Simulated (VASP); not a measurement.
# SiF4 (SiF4 molecule) in VASP: notebook

SiF4 (SiF4 molecule) is run at these levels: HSE06; tasks: single point.

All numbers are computed with VASP 6.6.1; they aren't measurements. Logs are shortened: lines on timing, memory, paths and dates and some standing lists are left out, and cuts for length are marked.

### 1 The cell of the first run

The cell holds a molecule in a box, 5 atoms: a = 11.000 Å, b = 11.500 Å, c = 12.000 Å, α = 90.00°, β = 90.00°, γ = 90.00°.

### 2 Single point, HSE06

POSCAR reads:

```
SiF4
1.0
   11.0000000000      0.0000000000      0.0000000000
    0.0000000000     11.5000000000      0.0000000000
    0.0000000000      0.0000000000     12.0000000000
Si F
1 4
Direct
    0.5000000000      0.5000000000      0.5000000000
    0.5818228187      0.5782675168      0.5750034935
    0.4181771813      0.4217324832      0.5750034935
    0.4181771813      0.5782675168      0.4249965065
    0.5818228187      0.4217324832      0.4249965065
```

INCAR.step1 reads:

```
PREC     = Accurate       # precision mode
ENCUT    = 520            # plane-wave cutoff, eV
EDIFF    = 1E-5           # SCF threshold, eV
ISMEAR   = 0              # smearing method
SIGMA    = 0.01           # smearing width, eV
LREAL    = False          # projectors in reciprocal space
LASPH    = True           # aspherical terms in the spheres
NELM     = 80             # most SCF steps
ALGO     = Normal         # electronic algorithm
ISIF     = 2              # what is computed and relaxed
LWAVE    = True           # write WAVECAR
LCHARG   = False          # write CHGCAR
GGA      = PE             # functional
NBANDS   = 24             # bands
LUSENCCL = False
```

INCAR.step2 reads:

```
PREC     = Accurate       # precision mode
ENCUT    = 520            # plane-wave cutoff, eV
EDIFF    = 1E-6           # SCF threshold, eV
ISMEAR   = 0              # smearing method
SIGMA    = 0.01           # smearing width, eV
LREAL    = False          # projectors in reciprocal space
LASPH    = True           # aspherical terms in the spheres
NELM     = 80             # most SCF steps
ALGO     = Normal         # electronic algorithm
ISIF     = 2              # what is computed and relaxed
LWAVE    = False          # write WAVECAR
LCHARG   = False          # write CHGCAR
GGA      = PE             # functional
LHFCALC  = True           # exact exchange
HFSCREEN = 0.2079         # screening, 1/A
PRECFOCK = Fast         
ISTART   = 1            
NBANDS   = 24             # bands
LUSENCCL = False
```

KPOINTS reads:

```
Automatic mesh
0
Gamma
  1 1 1
```

Potentials or basis: VASP PAW PBE potentials, release 64 (Si, F).

Started as:

```bash
> cat potpaw_PBE.64/Si/POTCAR potpaw_PBE.64/F/POTCAR > POTCAR
> cp INCAR.step1 INCAR
> mpirun -np 1 vasp_gam > vasp.out
> cp INCAR.step2 INCAR
> mpirun -np 1 vasp_gam > vasp.out
```

OUTCAR:

```text
PREC = Accurate
   ENCUT = 520
   EDIFF = 1E-6
   ISMEAR = 0
   LREAL = False
   LASPH = True
   NELM = 80
   ISIF = 2
   GGA = PE
   LHFCALC = True
   HFSCREEN = 0.2079
   PRECFOCK = Fast
   ISTART = 1

 ion  position               nearest neighbor table
   1  0.500  0.500  0.500-   2 1.56   3 1.56   4 1.56   5 1.56
   2  0.582  0.578  0.575-   1 1.56
   3  0.418  0.422  0.575-   1 1.56
   4  0.418  0.578  0.425-   1 1.56
   5  0.582  0.422  0.425-   1 1.56

  LATTYP: Found a simple orthorhombic cell.
 ALAT       =    11.0000000000
 B/A-ratio  =     1.0454545455
 C/A-ratio  =     1.0909090909

  Lattice vectors:

 A1 = (  11.0000000000,   0.0000000000,   0.0000000000)
 A2 = (   0.0000000000,  11.5000000000,   0.0000000000)
 A3 = (   0.0000000000,   0.0000000000,  12.0000000000)

Analysis of symmetry for initial positions (statically):
=====================================================================
 Subroutine PRICEL returns:
 Original cell was already a primitive cell.

 Routine SETGRP: Setting up the symmetry group for a
 simple orthorhombic supercell.

 Subroutine GETGRP returns: Found  4 space group operations
 (whereof  4 operations were pure point group operations)
 out of a pool of  8 trial point group operations.

The static configuration has the point symmetry D_2 .

Analysis of symmetry for dynamics (positions and initial velocities):
=====================================================================
 Subroutine PRICEL returns:
 Original cell was already a primitive cell.

 Routine SETGRP: Setting up the symmetry group for a
 simple orthorhombic supercell.

 Subroutine GETGRP returns: Found  4 space group operations
 (whereof  4 operations were pure point group operations)
 out of a pool of  8 trial point group operations.

The dynamic configuration has the point symmetry D_2 .

 Subroutine INISYM returns: Found  4 space group operations
 (whereof  4 operations are pure point group operations),
 and found     1 'primitive' translations

----------------------------------------------------------------------------------------

                                     Primitive cell

  volume of cell :    1518.0000

  direct lattice vectors                    reciprocal lattice vectors
    11.000000000  0.000000000  0.000000000     0.090909091  0.000000000  0.000000000
     0.000000000 11.500000000  0.000000000     0.000000000  0.086956522  0.000000000
     0.000000000  0.000000000 12.000000000     0.000000000  0.000000000  0.083333333

  length of vectors
    11.000000000 11.500000000 12.000000000     0.090909091  0.086956522  0.083333333

  position of ions in fractional coordinates (direct lattice)
     0.500000000  0.500000000  0.500000000
     0.581822819  0.578267517  0.575003493
     0.418177181  0.421732483  0.575003493
     0.418177181  0.578267517  0.424996507
     0.581822819  0.421732483  0.424996507

  ion indices of the primitive-cell ions
   primitive index   ion index
                 1           1
                 2           2
                 3           3
                 4           4
                 5           5

----------------------------------------------------------------------------------------

 KPOINTS: Automatic mesh

Automatic generation of k-mesh.
 Grid dimensions read from file:
 generate k-points for:    1    1    1

 Generating k-lattice:

  Cartesian coordinates                     Fractional coordinates (reciprocal lattice)
     0.090909091  0.000000000  0.000000000     1.000000000  0.000000000  0.000000000
     0.000000000  0.086956522  0.000000000     0.000000000  1.000000000  0.000000000
     0.000000000  0.000000000  0.083333333     0.000000000  0.000000000  1.000000000

  Length of vectors
     0.090909091  0.086956522  0.083333333

  Shift w.r.t. Gamma in fractional coordinates (k-lattice)
     0.000000000  0.000000000  0.000000000

 Subroutine IBZKPT returns following result:
 ===========================================

 Found      1 irreducible k-points:

 Following reciprocal coordinates:
            Coordinates               Weight
  0.000000  0.000000  0.000000      1.000000
   k-points           NKPTS =      1   k-points in BZ     NKDIM =      1   number of bands    NBANDS=     24
   number of dos      NEDOS =    301   number of ions     NIONS =      5
   total plane-waves  NPLWV = 680400
   dimension x,y,z NGX =    84 NGY =   90 NGZ =   90
   dimension x,y,z NGXF=   168 NGYF=  180 NGZF=  180
   ions per type =               1   4
   NGX,Y,Z   is equivalent  to a cutoff of  12.70, 13.01, 12.47 a.u.
   NGXF,Y,Z  is equivalent  to a cutoff of  25.39, 26.02, 24.94 a.u.
 SYSTEM =  unknown system
   PREC   = accura    normal or accurate (medium, high low for compatibility)
   ISTART =      1    job   : 0-new  1-cont  2-samecut
   ICHARG =      0    charge: 1-file 2-atom 10-const
   ISPIN  =      1    spin polarized calculation?
   LNONCOLLINEAR =      F non collinear calculations
   LSORBIT =      F    spin-orbit coupling
   LASPH  =      T    aspherical Exc in radial PAW
   ENCUT  =  520.0 eV  38.22 Ry    6.18 a.u.  20.45 21.38 22.31*2*pi/ulx,y,z
   NELM   =     80;   NELMIN=  2; NELMDL=  0     # of ELM steps
   EDIFF  = 0.1E-05   stopping-criterion for ELM
   LREAL  =      F    real-space projection
   EDIFFG = 0.1E-04   stopping-criterion for IOM
   NSW    =      0    number of steps for IOM
   IBRION =     -1    ionic relax: 0-MD 1-quasi-New 2-CG
   NFREE  =      0    steps in history (QN), initial steepest desc. (CG)
   ISIF   =      2    stress and relaxation
   ISYM   =      3    0-nonsym 1-usesym 2-fastsym
   POTIM  = 0.5000    time-step for ionic-motion
   TEBEG  =    0.0;   TEEND  =   0.0 temperature during run
   PSTRESS=    0.0 pullay stress
   NELECT =      32.0000    total number of electrons
   NUPDOWN=      -1.0000    fix difference up-down
   EMIN   =  10.00;   EMAX   =-10.00  energy-range for DOS
   EFERMI =   0.00;   METHOD = LEGACY
   ISMEAR =     0;   SIGMA  =   0.01  broadening in eV -4-tet -1-fermi 0-gaus
   EFERMI_NEDOS =   21; number of points for ismear=-14 and -15
   IALGO  =     38    algorithm
   IMIX   =      1    mixing-type and parameters
     AMIX     =   0.40;   BMIX     =  1.00
     AMIX_MAG =   1.60;   BMIX_MAG =  1.00
  volume/ion in A,a.u.               =     303.60      2048.79
  Fermi-wavevector in a.u.,A,eV,Ry     =   0.452239  0.854607  2.782659  0.204520
  Thomas-Fermi vector in A             =   1.433962
   LORBIT       =      0    0 simple, 1 ext, 2 COOP (PROOUT), +10 PAW based schemes
   GGA     = PE    functional components
   LHFCALC =     T    Hartree Fock is set to
   PRECFOCK=fast      Normal, Fast or Accurate (Low or Medium for compatibility)
   ENCUT4O =  -1.0   cutoff for four orbital integrals eV
   NKREDX  =     1    reduce k-point grid by
   NKREDY  =     1    reduce k-point grid by
   NKREDZ  =     1    reduce k-point grid by
   AEXX    =    0.2500 exact exchange contribution
   HFSCREEN=    0.2079 screening length (either q_TF or 0.3 A-1)
   HFSCREENC=   0.2079 screening length for correlation (either q_TF or 0.3 A-1)
   ENCUTFOCK=  -1.0 apply spherical cutoff to Coloumb kernel
   IVDW    =     0    specifies the selected vdW correction
   LEPSILON=     F    determine dielectric tensor
   LRPA    =     F    only Hartree local field effects (RPA)
 non-spin polarized calculation
 Gauss-broadening in eV      SIGMA  =   0.01
  energy-cutoff  :      520.00
  volume of cell :     1518.00
 maximum number of plane-waves:     20458
 NGX is ok and might be reduce to    84
  NGX = 42; NGY = 48; NGZ = 48

 number of electron      32.0000053 magnetization

 Free energy of the ion-electron system (eV)
  ---------------------------------------------------
  ext. energy  EPLUGINS =         0.00000000
  ---------------------------------------------------
  free energy    TOTEN  =       -35.56985066 eV

  energy without entropy =      -35.56985066  energy(sigma->0) =      -35.56985066

 E-fermi : -11.9773     XC(G=0):  -0.6542

 val. band max:      -12.1133727403   @ k =   0.0000   0.0000   0.0000
 cond. band min:      -0.6106128845   @ k =   0.0000   0.0000   0.0000
 fundamental gap:     11.5027598558
 Fermi energy:       -11.9772872775

 k-point     1 :       0.0000    0.0000    0.0000
  band No.  band energies     occupation
      1     -34.8352      2.00000
      2     -33.8413      2.00000
      3     -33.8413      2.00000
      4     -33.8413      2.00000
      5     -16.7176      2.00000
      6     -14.8005      2.00000
[... 16 lines left out ...]
     23       1.2536      0.00000
     24       1.9188      0.00000

------------------------ aborting loop because EDIFF is reached ----------------------------------------

  FORCE on cell =-STRESS in cart. coord.  units (eV):
  Direction    XX          YY          ZZ          XY          YZ          ZX
  --------------------------------------------------------------------------------------
  -------------------------------------------------------------------------------------
  Total        0.3157568      0.3052514      0.3033108      0.0000000      0.0000000      0.0000000
  in kB        0.3332664      0.3221784      0.3201302      0.0000000      0.0000000      0.0000000
  external PRESSURE =       0.3251917 kB  Pullay stress =       0.0000000 kB

 VOLUME and BASIS-vectors are now :
 -----------------------------------------------------------------------------
  energy-cutoff  :      520.00
  volume of cell :     1518.00
      direct lattice vectors                 reciprocal lattice vectors
    11.000000000  0.000000000  0.000000000     0.090909091  0.000000000  0.000000000
     0.000000000 11.500000000  0.000000000     0.000000000  0.086956522  0.000000000
     0.000000000  0.000000000 12.000000000     0.000000000  0.000000000  0.083333333

 POSITION                                       TOTAL-FORCE (eV/Angst)
 -----------------------------------------------------------------------------------
      5.50000      5.75000      6.00000         0.000000      0.000000      0.000000
      6.40005      6.65008      6.90004         0.122422      0.132708      0.131533
      4.59995      4.84992      6.90004        -0.122422     -0.132708      0.131533
      4.59995      6.65008      5.09996        -0.122422      0.132708     -0.131533
      6.40005      4.84992      5.09996         0.122422     -0.132708     -0.131533
 -----------------------------------------------------------------------------------
    total drift:                               -0.000000     -0.000000      0.000000

  FREE ENERGIE OF THE ION-ELECTRON SYSTEM (eV)
  ---------------------------------------------------
  free  energy   TOTEN  =       -35.5698506629 eV

  energy  without entropy=      -35.5698506629  energy(sigma->0) =      -35.56985066
```

It took 65 s on 1 × NVIDIA H100 80GB with 1 thread of Intel Xeon Platinum 8481C at 2.70GHz (Sapphire Rapids), shared host; peak memory 1.6 GiB.

What came out:

| Item | Value |
| --- | --- |
| Free energy | -35.5699 eV |
| Largest force | 0.223 eV/Å |
| Gap between the frontier levels | 11.50 eV |

Forces on the atoms (eV/Å):
```
Si   0.000  0.000  0.000
F    0.122  0.133  0.132
F   -0.122 -0.133  0.132
F   -0.122  0.133 -0.132
F    0.122 -0.133 -0.132
```

Levels at points of the mesh, in eV from the valence-band top:
```tsv
k point	band 14	band 15	band 16	band 17	band 18	band 19
(0.00, 0.00, 0.00)	0.00	0.00	0.00	11.50	12.70	12.95
```

Caveat: the PAW data sets were made with another functional, which shifts forces and pressure a little.

### 3 Single point, HSE06

POSCAR reads:

```
SiF4
1.0
   11.0000000000      0.0000000000      0.0000000000
    0.0000000000     11.5000000000      0.0000000000
    0.0000000000      0.0000000000     12.0000000000
Si F
1 4
Direct
    0.5000000000      0.5000000000      0.5000000000
    0.5829820000      0.5793740000      0.5760670000
    0.4170180000      0.4206260000      0.5760670000
    0.4170180000      0.5793740000      0.4239330000
    0.5829820000      0.4206260000      0.4239330000
```

INCAR.step1 reads:

```
PREC = Accurate ; ENCUT = 520
EDIFF = 1E-5 ; ISMEAR = 0
SIGMA = 0.01 ; LREAL = False
LASPH = True ; NELM = 60
ALGO = Normal ; ISIF = 2
LWAVE = True ; NBANDS = 24
GGA = PE ; LUSENCCL = False
```

INCAR.step2 reads:

```
PREC = Accurate ; ENCUT = 520
EDIFF = 1E-7 ; ISMEAR = 0
SIGMA = 0.01 ; LREAL = False
LASPH = True ; NELM = 60
ALGO = Normal ; ISIF = 2
LWAVE = False ; LCHARG = True
GGA = PE ; LHFCALC = True
HFSCREEN = 0.2079 ; PRECFOCK = Fast
LELF = True ; LVHAR = True
NBANDS = 24 ; ISTART = 1
LUSENCCL = False
```

KPOINTS is that of step 2.

Potentials or basis: VASP PAW PBE potentials, release 64 (Si, F).

Started as:

```bash
> cat potpaw_PBE.64/Si/POTCAR potpaw_PBE.64/F/POTCAR > POTCAR
> cp INCAR.step1 INCAR
> mpirun -np 1 vasp_gam > vasp.out
> cp INCAR.step2 INCAR
> mpirun -np 1 vasp_gam > vasp.out
```

It took 94 s on 1 × NVIDIA H100 80GB with 1 thread of Intel Xeon Platinum 8481C at 2.70GHz (Sapphire Rapids), shared host; peak memory 1.6 GiB.

It converged, with:

| Quantity | Value |
| --- | --- |
| Free energy | -35.5478 eV |
| Largest force | 0.703 eV/Å |
| Gap between the frontier levels | 11.37 eV |

Forces in eV/Å, atoms in the order of the input:
```
Si   0.000  0.000  0.000
F   -0.411 -0.403 -0.404
F    0.411  0.403 -0.404
F    0.411 -0.403  0.404
F   -0.411  0.403  0.404
```

Levels at points of the mesh, in eV from the valence-band top:
```csv
k point,band 13,band 14,band 15,band 16,band 17,band 18,band 19,band 20
"(0.00, 0.00, 0.00)",-0.93,0.00,0.00,0.00,11.37,12.67,12.92,12.99
```

Caveat: the PAW data sets were made with another functional, which shifts forces and pressure a little.
